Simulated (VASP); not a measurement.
Computed with PBE GGA, VASP's PBE PAW potentials (set 64) (plane waves; VASP).

Input for VASP

### POSCAR
```
ZnS
1
    1.9224926603    -3.3298549215     0.0000000000
    1.9224926603     3.3298549215     0.0000000000
    0.0000000000     0.0000000000     6.2991473197
Zn S
2 2
Direct
  0.6666670000   0.3333330000   0.5001177716
  0.3333330000   0.6666670000   0.0001177716
  0.6666670000   0.3333330000   0.8748822284
  0.3333330000   0.6666670000   0.3748822284
```

### KPOINTS
```
Automatic mesh
0
Gamma
7 7 4
0 0 0
```

### INCAR
```
# general
SYSTEM  = ZnS
PREC    = Accurate
ENCUT   = 500
LREAL   = .FALSE.
LASPH   = .TRUE.

# electronic loop
EDIFF   = 1E-6
NELM    = 100
ALGO    = Normal
LMAXMIX = 4

# smearing
ISMEAR  = 0
SIGMA   = 0.05

# functional
GGA     = PE

# ions
IBRION  = 2
NSW     = 40
ISIF    = 3
EDIFFG  = -0.02

# output
LWAVE   = .FALSE.
LCHARG  = .FALSE.
```

POTCAR, in this order: Zn S (PBE.64 set). Program: vasp_std.

The resulting files:

File OUTCAR:
```
 ion  position               nearest neighbor table
   1  0.667  0.333  0.500-   4 2.36   4 2.36   4 2.36   3 2.36
   2  0.333  0.667  0.000-   3 2.36   3 2.36   3 2.36   4 2.36
   3  0.667  0.333  0.875-   2 2.36   2 2.36   2 2.36   1 2.36
   4  0.333  0.667  0.375-   1 2.36   1 2.36   1 2.36   2 2.36
  LATTYP: Found a hexagonal cell.
 ALAT       =     3.8449852831
 C/A-ratio  =     1.6382760546
 Subroutine PRICEL returns:
 Original cell was already a primitive cell.
 Subroutine GETGRP returns: Found 12 space group operations
The static configuration has the point symmetry C_3v.
 The point group associated with its full space group is C_6v.
The dynamic configuration has the point symmetry C_3v.
 Subroutine INISYM returns: Found 12 space group operations
 Subroutine IBZKPT returns following result:
 Found     24 irreducible k-points:

 Following reciprocal coordinates:
            Coordinates               Weight
  0.000000  0.000000  0.000000      1.000000
  0.142857  0.000000  0.000000      6.000000
  0.285714  0.000000  0.000000      6.000000
  0.428571  0.000000  0.000000      6.000000
  0.142857  0.142857  0.000000      6.000000
  0.285714  0.142857  0.000000     12.000000
  0.428571  0.142857  0.000000      6.000000
  0.285714  0.285714  0.000000      6.000000
  0.000000  0.000000  0.250000      2.000000
  0.142857  0.000000  0.250000     12.000000
  0.285714  0.000000  0.250000     12.000000
  0.428571  0.000000  0.250000     12.000000
  0.142857  0.142857  0.250000     12.000000
  0.285714  0.142857  0.250000     24.000000
  0.428571  0.142857  0.250000     12.000000
  0.285714  0.285714  0.250000     12.000000
  0.000000  0.000000  0.500000      1.000000
  0.142857  0.000000  0.500000      6.000000
  0.285714  0.000000  0.500000      6.000000
  0.428571  0.000000  0.500000      6.000000
  0.142857  0.142857  0.500000      6.000000
  0.285714  0.142857  0.500000     12.000000
  0.428571  0.142857  0.500000      6.000000
  0.285714  0.285714  0.500000      6.000000
   k-points           NKPTS =     24   k-points in BZ     NKDIM =     24   number of bands    NBANDS=     22
   number of dos      NEDOS =    301   number of ions     NIONS =      4
   total plane-waves  NPLWV =  37632
   dimension x,y,z NGX =    28 NGY =   28 NGZ =   48
   dimension x,y,z NGXF=    56 NGYF=   56 NGZF=   96
   ions per type =               2   2
   PREC   = accura    normal or accurate (medium, high low for compatibility)
   ISTART =      0    job   : 0-new  1-cont  2-samecut
   ICHARG =      2    charge: 1-file 2-atom 10-const
   ISPIN  =      1    spin polarized calculation?
   LNONCOLLINEAR =      F non collinear calculations
   LSORBIT =      F    spin-orbit coupling
   INIWAV =      1    electr: 0-lowe 1-rand  2-diag
   ENCUT  =  500.0 eV  36.75 Ry    6.06 a.u.   7.01  7.01 11.48*2*pi/ulx,y,z
   NELM   =    100;   NELMIN=  2; NELMDL= -5     # of ELM steps
   EDIFF  = 0.1E-05   stopping-criterion for ELM
   LREAL  =      F    real-space projection
   NLSPLINE    = F    spline interpolate recip. space projectors
   LMAXMIX     =    4 max onsite mixed and CHGCAR
   VOSKOWN=      0    Vosko Wilk Nusair interpolation
   EDIFFG = -.2E-01   stopping-criterion for IOM
   NSW    =     40    number of steps for IOM
   NBLOCK =      1;   KBLOCK =     40    inner block; outer block
   IBRION =      2    ionic relax: 0-MD 1-quasi-New 2-CG
   NFREE  =      1    steps in history (QN), initial steepest desc. (CG)
   ISIF   =      3    stress and relaxation
   ISYM   =      2    0-nonsym 1-usesym 2-fastsym
   TEIN   =    0.0    initial temperature
   TEBEG  =    0.0;   TEEND  =   0.0 temperature during run
   SMASS  =  -3.00    Nose mass-parameter (am)
   PSTRESS=    0.0 pullay stress
...
```

OSZICAR:
```
       N       E                     dE             d eps       ncg     rms          rms(c)
DAV:   1     0.235515697482E+03    0.23552E+03   -0.17114E+04  1056   0.191E+03
DAV:   2     0.873674840554E+01   -0.22678E+03   -0.22028E+03  1104   0.374E+02
DAV:   3    -0.140093787781E+02   -0.22746E+02   -0.22663E+02  1284   0.119E+02
DAV:   4    -0.145377077114E+02   -0.52833E+00   -0.52774E+00  1248   0.187E+01
DAV:   5    -0.145473538395E+02   -0.96461E-02   -0.96453E-02  1292   0.250E+00    0.965E+00
DAV:   6    -0.136751551611E+02    0.87220E+00   -0.20159E+00  1656   0.430E+01    0.753E+00
DAV:   7    -0.137089622900E+02   -0.33807E-01   -0.19405E+00  1152   0.802E+00    0.328E+00
DAV:   8    -0.136912610346E+02    0.17701E-01   -0.12559E-01  1436   0.485E+00    0.110E+00
DAV:   9    -0.136920300552E+02   -0.76902E-03   -0.19772E-02  1456   0.269E+00    0.278E-01
DAV:  10    -0.136922042008E+02   -0.17415E-03   -0.15441E-03  1236   0.421E-01    0.178E-01
DAV:  11    -0.136924409586E+02   -0.23676E-03   -0.28115E-04  1200   0.112E-01    0.646E-02
DAV:  12    -0.136924556109E+02   -0.14652E-04   -0.25162E-05  1446   0.603E-02    0.160E-02
DAV:  13    -0.136924575109E+02   -0.19000E-05   -0.32981E-06  1020   0.182E-02    0.849E-03
DAV:  14    -0.136924580958E+02   -0.58487E-06   -0.13260E-06   948   0.132E-02
   1 F= -.13692458E+02 E0= -.13692458E+02  d E =-.136925E+02
       N       E                     dE             d eps       ncg     rms          rms(c)
DAV:   1    -0.136978805232E+02   -0.54230E-02   -0.77859E-02  1230   0.516E+00    0.542E-01
DAV:   2    -0.136933521402E+02    0.45284E-02   -0.18411E-02  1218   0.325E+00    0.207E-01
DAV:   3    -0.136928001365E+02    0.55200E-03   -0.78071E-04  1146   0.197E-01    0.101E-01
DAV:   4    -0.136926589551E+02    0.14118E-03   -0.79182E-05  1266   0.682E-02    0.559E-02
DAV:   5    -0.136926293163E+02    0.29639E-04   -0.22111E-05  1700   0.997E-02    0.455E-03
DAV:   6    -0.136926301454E+02   -0.82908E-06   -0.15388E-05  1146   0.503E-02    0.521E-03
DAV:   7    -0.136926312816E+02   -0.11363E-05   -0.42156E-06  1058   0.154E-02    0.571E-03
DAV:   8    -0.136926306322E+02    0.64938E-06   -0.10974E-06   612   0.115E-02
   2 F= -.13692631E+02 E0= -.13692631E+02  d E =-.172536E-03
```

File OUTCAR:
```
------------------------ aborting loop because EDIFF is reached ----------------------------------------
  FORCE on cell =-STRESS in cart. coord.  units (eV):
  Direction    XX          YY          ZZ          XY          YZ          ZX
  --------------------------------------------------------------------------------------
  Total       -0.0223322     -0.0223322     -0.0111600      0.0000000     -0.0000000      0.0000000
  in kB       -0.4419825     -0.4419825     -0.2208707      0.0000000     -0.0000000      0.0000000
  external PRESSURE =      -0.3682786 kB  Pullay stress =       0.0000000 kB
  volume of cell :       80.95
      direct lattice vectors                 reciprocal lattice vectors
     1.924640236 -3.333574632 -0.000000000     0.259788812 -0.149989142  0.000000000
     1.924640236  3.333574632  0.000000000     0.259788812  0.149989142  0.000000000
     0.000000000  0.000000000  6.308798210     0.000000000 -0.000000000  0.158508795
  FREE ENERGIE OF THE ION-ELECTRON SYSTEM (eV)
  ---------------------------------------------------
  free  energy   TOTEN  =       -13.6926306322 eV

  energy  without entropy=      -13.6926306322  energy(sigma->0) =      -13.69263063

 reached required accuracy - stopping structural energy minimisation
```
(Selected blocks of OUTCAR.)

**CONTCAR**
```
ZnS
   1.00000000000000
     1.9246402364622039   -3.3335746323808921   -0.0000000000000000
     1.9246402364622039    3.3335746323808921    0.0000000000000000
     0.0000000000000000    0.0000000000000000    6.3087982098102566
  Zn              S
     2     2
Direct
     0.6666669999999968    0.3333330000000032    0.5001437761881107
     0.3333330000000032    0.6666669999999968    0.0001437761881107
     0.6666669999999968    0.3333330000000032    0.8748562238118893
     0.3333330000000032    0.6666669999999968    0.3748562238118893
```

The compound is ZnS in the wurtzite structure, the high-temperature form. This run relaxes it. Symmetry was kept, so distortions that lower it aren't found.
